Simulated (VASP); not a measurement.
# LiCuBr2 (CuAu-ordered zincblende type (invented)) (P-4m2) in VASP: relaxation of the atoms with PBEsol

Aim: the relaxation of the atoms of LiCuBr2 (CuAu-ordered zincblende type (invented)) with PBEsol.

Everything below comes from runs of VASP 6.6.1. Logs are shortened: lines on timing, memory, paths and dates and some standing lists are left out, and cuts for length are marked.

## Step 1: The cell of the first run

Symmetry: P-4m2, No. 115, tetragonal system. The conventional cell has a = 4.055 Å, b = 4.055 Å, c = 5.673 Å, α = 90.00°, β = 90.00°, γ = 90.00°. Li (site symmetry -4m2) has 4 Br at 2.51 Å within 3.3 Å. Cu (site symmetry -4m2) has 4 Br at 2.44 Å within 3.2 Å. Within 3.2 Å of Br (site symmetry 2mm) lie 2 Cu at 2.44 Å and 2 Li at 2.51 Å.

## Step 2: Relaxation of the atoms, PBEsol (strain hydro of +0.005)

Contents of INCAR:

```
SYSTEM = LiCuBr2
PREC = Accurate ; ENCUT = 520
EDIFF = 1E-6 ; ISMEAR = 0
SIGMA = 0.01 ; LREAL = .False.
LASPH = .True. ; NELM = 60
ALGO = Normal ; ISIF = 2
LWAVE = .False. ; LCHARG = .False.
GGA = PS ; IBRION = 2
NSW = 50 ; EDIFFG = -0.002
```

Contents of KPOINTS:

```
regular mesh
0
Gamma
  6 6 4
  0 0 0
```

Contents of POSCAR:

```
LiCuBr2
1.0
    4.0547422781      0.0000000000      0.0000000000
    0.0000000000      4.0547422781      0.0000000000
    0.0000000000      0.0000000000      5.6732571684
Li Cu Br
1 1 2
Direct
    0.0000000000      0.0000000000      0.0000000000
    0.5000000000      0.5000000000      0.5000000000
    0.0000000000      0.5000000000      0.2611053119
    0.5000000000      0.0000000000      0.7388946881
```

Potentials or basis: VASP PAW PBE potentials, release 64 (Li_sv, Cu, Br).

Run with:

```console
> cat potpaw_PBE.64/Li_sv/POTCAR potpaw_PBE.64/Cu/POTCAR potpaw_PBE.64/Br/POTCAR > POTCAR
> mpirun -np 1 vasp_std > vasp.out
```

OUTCAR:

```text
SYSTEM = LiCuBr2
   PREC = Accurate
   ENCUT = 520
   EDIFF = 1E-6
   ISMEAR = 0
   LREAL = .False.
   LASPH = .True.
   NELM = 60
   ISIF = 2
   GGA = PS
   IBRION = 2
   NSW = 50
   EDIFFG = -0.002

 ion  position               nearest neighbor table
   1  0.000  0.000  0.000-   3 2.51   4 2.51   3 2.51   4 2.51
   2  0.500  0.500  0.500-   3 2.44   4 2.44   4 2.44   3 2.44
   3  0.000  0.500  0.261-   2 2.44   2 2.44   1 2.51   1 2.51
   4  0.500  0.000  0.739-   2 2.44   2 2.44   1 2.51   1 2.51

  LATTYP: Found a simple tetragonal cell.
 ALAT       =     4.0547422781
 C/A-ratio  =     1.3991659098

  Lattice vectors:

 A1 = (   4.0547422781,   0.0000000000,   0.0000000000)
 A2 = (   0.0000000000,   4.0547422781,   0.0000000000)
 A3 = (   0.0000000000,   0.0000000000,   5.6732571684)

Analysis of symmetry for initial positions (statically):
=====================================================================
 Subroutine PRICEL returns:
 Original cell was already a primitive cell.

 Routine SETGRP: Setting up the symmetry group for a
 simple tetragonal supercell.

 Subroutine GETGRP returns: Found  8 space group operations
 (whereof  8 operations were pure point group operations)
 out of a pool of 16 trial point group operations.

The static configuration has the point symmetry D_2d.

Analysis of symmetry for dynamics (positions and initial velocities):
=====================================================================
 Subroutine PRICEL returns:
 Original cell was already a primitive cell.

 Routine SETGRP: Setting up the symmetry group for a
 simple tetragonal supercell.

 Subroutine GETGRP returns: Found  8 space group operations
 (whereof  8 operations were pure point group operations)
 out of a pool of 16 trial point group operations.

The dynamic configuration has the point symmetry D_2d.

 Subroutine INISYM returns: Found  8 space group operations
 (whereof  8 operations are pure point group operations),
 and found     1 'primitive' translations

----------------------------------------------------------------------------------------

                                     Primitive cell

  volume of cell :      93.2737

  direct lattice vectors                    reciprocal lattice vectors
     4.054742278  0.000000000  0.000000000     0.246624799  0.000000000  0.000000000
     0.000000000  4.054742278  0.000000000     0.000000000  0.246624799  0.000000000
     0.000000000  0.000000000  5.673257168     0.000000000  0.000000000  0.176265586

  length of vectors
     4.054742278  4.054742278  5.673257168     0.246624799  0.246624799  0.176265586

  position of ions in fractional coordinates (direct lattice)
     0.000000000  0.000000000  0.000000000
     0.500000000  0.500000000  0.500000000
     0.000000000  0.500000000  0.261105312
     0.500000000  0.000000000  0.738894688

  ion indices of the primitive-cell ions
   primitive index   ion index
                 1           1
                 2           2
                 3           3
                 4           4

----------------------------------------------------------------------------------------

 KPOINTS: regular mesh

Automatic generation of k-mesh.
 Grid dimensions read from file:
 generate k-points for:    6    6    4

 Generating k-lattice:

  Cartesian coordinates                     Fractional coordinates (reciprocal lattice)
     0.041104133  0.000000000  0.000000000     0.166666667  0.000000000  0.000000000
     0.000000000  0.041104133  0.000000000     0.000000000  0.166666667  0.000000000
     0.000000000  0.000000000  0.044066397     0.000000000  0.000000000  0.250000000

  Length of vectors
     0.041104133  0.041104133  0.044066397

  Shift w.r.t. Gamma in fractional coordinates (k-lattice)
     0.000000000  0.000000000  0.000000000

 Subroutine IBZKPT returns following result:
 ===========================================

 Found     30 irreducible k-points:

 Following reciprocal coordinates:
            Coordinates               Weight
  0.000000  0.000000  0.000000      1.000000
  0.166667  0.000000  0.000000      4.000000
  0.333333  0.000000  0.000000      4.000000
  0.500000  0.000000  0.000000      2.000000
  0.166667  0.166667  0.000000      4.000000
  0.333333  0.166667  0.000000      8.000000
[... 16 lines left out ...]
  0.333333  0.000000  0.500000      4.000000
  0.500000  0.000000  0.500000      2.000000
 [... further k-points ...]
   k-points           NKPTS =     30   k-points in BZ     NKDIM =     30   number of bands    NBANDS=     18
   number of dos      NEDOS =    301   number of ions     NIONS =      4
   total plane-waves  NPLWV =  37800
   dimension x,y,z NGX =    30 NGY =   30 NGZ =   42
   dimension x,y,z NGXF=    60 NGYF=   60 NGZF=   84
   ions per type =               1   1   2
   NGX,Y,Z   is equivalent  to a cutoff of  12.30, 12.30, 12.31 a.u.
   NGXF,Y,Z  is equivalent  to a cutoff of  24.60, 24.60, 24.61 a.u.
 SYSTEM =  LiCuBr2
   PREC   = accura    normal or accurate (medium, high low for compatibility)
   ISTART =      0    job   : 0-new  1-cont  2-samecut
   ICHARG =      2    charge: 1-file 2-atom 10-const
   ISPIN  =      1    spin polarized calculation?
   LNONCOLLINEAR =      F non collinear calculations
   LSORBIT =      F    spin-orbit coupling
   LASPH  =      T    aspherical Exc in radial PAW
   ENCUT  =  520.0 eV  38.22 Ry    6.18 a.u.   7.54  7.54 10.55*2*pi/ulx,y,z
   NELM   =     60;   NELMIN=  2; NELMDL= -5     # of ELM steps
   EDIFF  = 0.1E-05   stopping-criterion for ELM
   LREAL  =      F    real-space projection
   EDIFFG = -.2E-02   stopping-criterion for IOM
   NSW    =     50    number of steps for IOM
   IBRION =      2    ionic relax: 0-MD 1-quasi-New 2-CG
   NFREE  =      1    steps in history (QN), initial steepest desc. (CG)
   ISIF   =      2    stress and relaxation
   ISYM   =      2    0-nonsym 1-usesym 2-fastsym
   POTIM  = 0.5000    time-step for ionic-motion
   TEBEG  =    0.0;   TEEND  =   0.0 temperature during run
   PSTRESS=    0.0 pullay stress
   NELECT =      28.0000    total number of electrons
   NUPDOWN=      -1.0000    fix difference up-down
   EMIN   =  10.00;   EMAX   =-10.00  energy-range for DOS
   EFERMI =   0.00;   METHOD = LEGACY
   ISMEAR =     0;   SIGMA  =   0.01  broadening in eV -4-tet -1-fermi 0-gaus
   EFERMI_NEDOS =   21; number of points for ismear=-14 and -15
   IALGO  =     38    algorithm
   IMIX   =      4    mixing-type and parameters
     AMIX     =   0.40;   BMIX     =  1.00
     AMIX_MAG =   1.60;   BMIX_MAG =  1.00
  volume/ion in A,a.u.               =      23.32       157.36
  Fermi-wavevector in a.u.,A,eV,Ry     =   1.096161  2.071445 16.348351  1.201570
  Thomas-Fermi vector in A             =   2.232498
   LORBIT       =      0    0 simple, 1 ext, 2 COOP (PROOUT), +10 PAW based schemes
   GGA     = PS    functional components
   LHFCALC =     F    Hartree Fock is set to
   AEXX    =    0.0000 exact exchange contribution
   IVDW    =     0    specifies the selected vdW correction
   LEPSILON=     F    determine dielectric tensor
   LRPA    =     F    only Hartree local field effects (RPA)
 conjugate gradient relaxation of ions
 non-spin polarized calculation
 Gauss-broadening in eV      SIGMA  =   0.01
  energy-cutoff  :      520.00
  volume of cell :       93.27
 maximum number of plane-waves:      2542
   NGX = 15   NGY = 15   NGZ = 21

--------------------------------------- Ionic step        1  -------------------------------------------

 number of electron      27.9999979 magnetization

 Free energy of the ion-electron system (eV)
  ---------------------------------------------------
  ext. energy  EPLUGINS =         0.00000000
  ---------------------------------------------------
  free energy    TOTEN  =       -13.48768813 eV

  energy without entropy =      -13.48768813  energy(sigma->0) =      -13.48768813

------------------------ aborting loop because EDIFF is reached ----------------------------------------

  FORCE on cell =-STRESS in cart. coord.  units (eV):
  Direction    XX          YY          ZZ          XY          YZ          ZX
  --------------------------------------------------------------------------------------
  -------------------------------------------------------------------------------------
  Total       -0.2566285     -0.2566285     -0.2511331      0.0000000      0.0000000     -0.0000000
  in kB       -4.4081513     -4.4081513     -4.3137563      0.0000000      0.0000000     -0.0000000
  external PRESSURE =      -4.3766863 kB  Pullay stress =       0.0000000 kB
[... 61 lines left out ...]
  energy  without entropy=      -13.4877570415  energy(sigma->0) =      -13.48775704

--------------------------------------- Ionic step        3  -------------------------------------------

 number of electron      27.9999979 magnetization

 Free energy of the ion-electron system (eV)
  ---------------------------------------------------
  ext. energy  EPLUGINS =         0.00000000
  ---------------------------------------------------
  free energy    TOTEN  =       -13.48783289 eV

  energy without entropy =      -13.48783289  energy(sigma->0) =      -13.48783289

 E-fermi :   2.0218     XC(G=0):  -8.6067

 val. band max:        1.9314052687   @ k =   0.0000   0.0000   0.0000
 cond. band min:       3.5633231159   @ k =   0.0000   0.0000   0.0000
 fundamental gap:      1.6319178471
 Fermi energy:         2.0217759755

 k-point     1 :       0.0000    0.0000    0.0000
  band No.  band energies     occupation
      1     -43.3344      2.00000
      2     -13.7420      2.00000
      3     -13.2428      2.00000
      4      -3.0297      2.00000
      5      -1.9738      2.00000
      6      -1.9738      2.00000
[... 10 lines left out ...]
     17       7.0347      0.00000
     18       8.4262      0.00000
[... 466 lines left out ...]
      2     -13.3960      2.00000
      3     -13.3470      2.00000
      4      -3.6309      2.00000
      5      -2.8700      2.00000
      6      -1.8063      2.00000
[... 10 lines left out ...]
     17       8.6176      0.00000
     18       8.7203      0.00000

 [... further k-points ...]

------------------------ aborting loop because EDIFF is reached ----------------------------------------

  FORCE on cell =-STRESS in cart. coord.  units (eV):
  Direction    XX          YY          ZZ          XY          YZ          ZX
  --------------------------------------------------------------------------------------
  -------------------------------------------------------------------------------------
  Total       -0.2402023     -0.2402023     -0.2322319      0.0000000      0.0000000      0.0000000
  in kB       -4.1259960     -4.1259960     -3.9890867      0.0000000      0.0000000      0.0000000
  external PRESSURE =      -4.0803596 kB  Pullay stress =       0.0000000 kB
[... 19 lines left out ...]
  FREE ENERGIE OF THE ION-ELECTRON SYSTEM (eV)
  ---------------------------------------------------
  free  energy   TOTEN  =       -13.4878328902 eV

  energy  without entropy=      -13.4878328902  energy(sigma->0) =      -13.48783289

 reached required accuracy - stopping structural energy minimisation
```

It took 74 s on 1 thread of AMD EPYC 7R43 (Zen 3), shared host; peak memory 0.18 GiB.

Results:

```
Free energy               : -13.4878 eV
Energy gained by relaxing : 0.0 meV/atom
Ionic steps               : 3
Band gap on the k mesh    : 1.63 eV
```

The path:
```
step  energy change (eV)  largest force (eV/Å)  pressure (GPa)
   1              0.0000                0.0286           -0.44
   2             -0.0001                0.0211           -0.45
   3             -0.0001                0.0003           -0.41
```

Final structure:
```
Li Cu Br
1.0
     4.05474    0.00000    0.00000
     0.00000    4.05474    0.00000
     0.00000    0.00000    5.67326
Li Cu Br
1 1 2
Direct
  0.00000 0.00000 0.00000
  0.50000 0.50000 0.50000
  0.00000 0.50000 0.26203
  0.50000 0.00000 0.73797
```

Levels at points of the mesh, in eV from the valence-band top:
| k point | band 10 | band 11 | band 12 | band 13 | band 14 | band 15 | band 16 | band 17 | band 18 |
| --- | --- | --- | --- | --- | --- | --- | --- | --- | --- |
| (0.00, 0.00, 0.00) | -1.12 | -1.05 | -0.11 | 0.00 | 0.00 | 1.63 | 3.27 | 5.10 | 6.49 |
| (0.50, 0.00, 0.00) | -1.14 | -0.83 | -0.81 | -0.60 | -0.29 | 4.15 | 5.54 | 5.87 | 5.87 |
| (0.50, 0.50, 0.00) | -1.10 | -1.09 | -1.09 | -0.81 | -0.76 | 3.35 | 3.35 | 4.20 | 6.20 |
| (0.00, 0.00, 0.50) | -1.12 | -1.08 | -0.34 | -0.15 | -0.15 | 3.39 | 3.80 | 4.78 | 6.49 |
| (0.50, 0.00, 0.50) | -1.14 | -0.86 | -0.75 | -0.25 | -0.23 | 2.90 | 4.80 | 6.69 | 6.79 |
| (0.50, 0.50, 0.50) | -1.13 | -1.13 | -1.09 | -0.91 | -0.73 | 5.13 | 5.13 | 5.80 | 7.18 |

Caveat: the cell differs from its parent crystal (strain hydro of +0.005); the cutoff is under 1.25 times the usual one of these potentials, so pressure, stress and relaxed cells hold a basis-set (Pulay) error; the PAW data sets were made with another functional, which shifts forces and pressure a little.
